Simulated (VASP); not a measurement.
Computed with PBE GGA, VASP's PBE PAW potentials (set 64) (plane waves; VASP).

Input for VASP

**INCAR**
```
ISMEAR=1   # Methfessel-Paxton
SYSTEM=Au(211) slab
PREC=Normal
LWAVE=.True.
ALGO=Normal   # blocked Davidson
LCHARG=.False.
EDIFF=1E-5
DIPOL=0.5 0.5 0.5
IDIPOL=3
NSW=120   # most ionic steps
GGA=PE   # PBE
EDIFFG=-0.03   # ionic stop
NELM=100
NELMIN=4
SIGMA=0.1
LREAL=Auto   # projection in real space or not
LMAXMIX=6   # l cut-off of mixed one-centre charges
LASPH=.True.   # aspherical one-centre terms
LDIPOL=.True.
ENCUT=400   # plane-wave cut-off (eV)
IBRION=2   # conjugate gradients
ISIF=2   # forces and stress, cell fixed
```

### POSCAR
```
Au(211) slab
1
    7.1971897833    -0.0000000000    -0.0000000000
   -0.0000000000     2.9382408867     0.0000000000
    0.0000000000     0.0000000000    30.5443823940
Au
18
Direct
  0.6859069168   0.2500000000   0.2702191954
  0.0132181736   0.7500000000   0.2898525959
  0.3319658495   0.2500000000   0.3144653460
  0.6542747913   0.7500000000   0.3496788205
  0.9967983888   0.2500000000   0.3744636743
  0.3261801351   0.7500000000   0.4022132688
  0.6645750487   0.2500000000   0.4311752976
  0.9997094741   0.7500000000   0.4584268468
  0.3331563399   0.2500000000   0.4858766229
  0.6668436601   0.7500000000   0.5141233771
  0.0002905259   0.2500000000   0.5415731532
  0.3354249513   0.7500000000   0.5688247024
  0.6738198649   0.2500000000   0.5977867312
  0.0032016112   0.7500000000   0.6255363257
  0.3457252087   0.2500000000   0.6503211795
  0.6680341505   0.7500000000   0.6855346540
  0.9867818264   0.2500000000   0.7101474041
  0.3140930832   0.7500000000   0.7297808046
```

**KPOINTS**
```
Automatic mesh
0
Gamma
4 9 1
0 0 0
```

POTCAR, in this order: Au (PBE.64 set). Program: vasp_std.

The run wrote:

**OSZICAR**
```
       N       E                     dE             d eps       ncg     rms          rms(c)
DAV:   1     0.120513876356E+04    0.12051E+04   -0.81470E+04  3556   0.121E+03
DAV:   2     0.496126368140E+01   -0.12002E+04   -0.11220E+04  4026   0.281E+02
DAV:   3    -0.586801263833E+02   -0.63641E+02   -0.60501E+02  4008   0.574E+01
DAV:   4    -0.604121490901E+02   -0.17320E+01   -0.17197E+01  4114   0.940E+00
DAV:   5    -0.604597654797E+02   -0.47616E-01   -0.47566E-01  4010   0.161E+00    0.312E+01
DAV:   6    -0.563434263744E+02    0.41163E+01   -0.13358E+01  3836   0.158E+01    0.218E+01
DAV:   7    -0.577109915761E+02   -0.13676E+01   -0.94752E+00  3806   0.253E+01    0.973E+00
DAV:   8    -0.566987424982E+02    0.10122E+01   -0.10660E+01  4052   0.318E+01    0.623E+00
DAV:   9    -0.558976659363E+02    0.80108E+00   -0.18492E+00  3894   0.113E+01    0.115E+00
DAV:  10    -0.558918425616E+02    0.58234E-02   -0.33791E-01  3924   0.244E+00    0.657E-01
DAV:  11    -0.558926012434E+02   -0.75868E-03   -0.19573E-02  3882   0.800E-01    0.398E-01
DAV:  12    -0.558919592400E+02    0.64200E-03   -0.26909E-03  3946   0.183E-01    0.303E-01
DAV:  13    -0.558915565498E+02    0.40269E-03   -0.12576E-03  3806   0.218E-01    0.102E-01
DAV:  14    -0.558915921316E+02   -0.35582E-04   -0.56272E-04  3870   0.129E-01    0.664E-02
DAV:  15    -0.558916088385E+02   -0.16707E-04   -0.46911E-05  3524   0.277E-02    0.429E-02
DAV:  16    -0.558916114033E+02   -0.25648E-05   -0.14467E-05  2252   0.228E-02
   1 F= -.55891611E+02 E0= -.55893496E+02  d E =-.558916E+02
       N       E                     dE             d eps       ncg     rms          rms(c)
DAV:   1    -0.558917624048E+02   -0.15357E-03   -0.68520E-02  3642   0.643E-01    0.273E-02
DAV:   2    -0.558918317510E+02   -0.69346E-04   -0.67274E-04  3878   0.923E-02    0.176E-02
DAV:   3    -0.558918302208E+02    0.15302E-05   -0.23567E-05  2348   0.266E-02    0.117E-02
DAV:   4    -0.558918312675E+02   -0.10467E-05   -0.10013E-05  2226   0.200E-02
   2 F= -.55891831E+02 E0= -.55893727E+02  d E =-.219864E-03
```

OUTCAR:
```
------------------------ aborting loop because EDIFF is reached ----------------------------------------
  FORCE on cell =-STRESS in cart. coord.  units (eV):
  Direction    XX          YY          ZZ          XY          YZ          ZX
  --------------------------------------------------------------------------------------
  Total       -3.2318316     -6.2938270     -0.3841071      0.0000000      0.0000000     -0.5153901
  in kB       -8.0163673    -15.6114658     -0.9527549      0.0000000      0.0000000     -1.2783946
  external PRESSURE =      -8.1935293 kB  Pullay stress =       0.0000000 kB
  volume of cell :      645.92
      direct lattice vectors                 reciprocal lattice vectors
     7.197189783  0.000000000  0.000000000     0.138943119  0.000000000  0.000000000
     0.000000000  2.938240887  0.000000000     0.000000000  0.340339693  0.000000000
     0.000000000  0.000000000 30.544382394     0.000000000  0.000000000  0.032739244
 POSITION                                       TOTAL-FORCE (eV/Angst)
 -----------------------------------------------------------------------------------
      4.93698      0.73456      8.25344         0.007557      0.000000     -0.005810
      0.09490      2.20368      8.85370         0.003886      0.000000      0.008515
      2.39073      0.73456      9.60531         0.020347     -0.000000      0.000737
      4.70935      2.20368     10.68079         0.006647      0.000000     -0.000176
      7.17352      0.73456     11.43765        -0.002433      0.000000     -0.004904
      2.34731      2.20368     12.28574        -0.004818      0.000000      0.007605
      4.78323      0.73456     13.16931        -0.000823     -0.000000     -0.009385
      7.19517      2.20368     14.00201        -0.000401      0.000000     -0.004991
      2.39724      0.73456     14.84177        -0.003843      0.000000      0.016205
      4.79995      2.20368     15.70261         0.003843      0.000000     -0.016205
      0.00202      0.73456     16.54237         0.000401      0.000000      0.004991
      2.41396      2.20368     17.37507         0.000823      0.000000      0.009385
      4.84988      0.73456     18.25865         0.004818      0.000000     -0.007605
      0.02367      2.20368     19.10674         0.002433     -0.000000      0.004904
      2.48784      0.73456     19.86359        -0.006647      0.000000      0.000176
      4.80646      2.20368     20.93907        -0.020347      0.000000     -0.000737
      7.10229      0.73456     21.69068        -0.003886     -0.000000     -0.008515
      2.26021      2.20368     22.29094        -0.007557     -0.000000      0.005810
 -----------------------------------------------------------------------------------
    total drift:                                0.000000     -0.000000      0.000000
  FREE ENERGIE OF THE ION-ELECTRON SYSTEM (eV)
  ---------------------------------------------------
  free  energy   TOTEN  =       -55.8918312675 eV

  energy  without entropy=      -55.8975198987  energy(sigma->0) =      -55.89372748

 reached required accuracy - stopping structural energy minimisation
```
(Selected blocks of OUTCAR.)

CONTCAR:
```
Au(211) slab
   1.00000000000000
     7.1971897832999998    0.0000000000000000    0.0000000000000000
     0.0000000000000000    2.9382408867000001    0.0000000000000000
     0.0000000000000000    0.0000000000000000   30.5443823939999994
  Au
    18
Direct
     0.6859593911903308    0.2500000000000000    0.2702114803181750
     0.0131862079591496    0.7500000000000000    0.2898635775024493
     0.3321754139049326    0.2500000000000000    0.3144707210813380
     0.6543323725885115    0.7500000000000000    0.3496811448106702
     0.9967111607358775    0.2500000000000000    0.3744598871430274
     0.3261429145132355    0.7500000000000000    0.4022257563933930
     0.6645969320979508    0.2500000000000000    0.4311533941809321
     0.9997192456284799    0.7500000000000000    0.4584151470174951
     0.3330797822686538    0.2500000000000000    0.4859084118622721
     0.6669202177313462    0.7500000000000000    0.5140915881377279
     0.0002807543715200    0.2500000000000000    0.5415848529825049
     0.3354030679020492    0.7500000000000000    0.5688466058190680
     0.6738570854867646    0.2500000000000000    0.5977742436066070
     0.0032888392641225    0.7500000000000000    0.6255401128569725
     0.3456676274114885    0.2500000000000000    0.6503188551893297
     0.6678245860950675    0.7500000000000000    0.6855292789186620
     0.9868137920408504    0.2500000000000000    0.7101364224975507
     0.3140406088096692    0.7500000000000000    0.7297885196818250
```

The cell is a thin slab with vacuum, built from Au (fcc): (211) face.
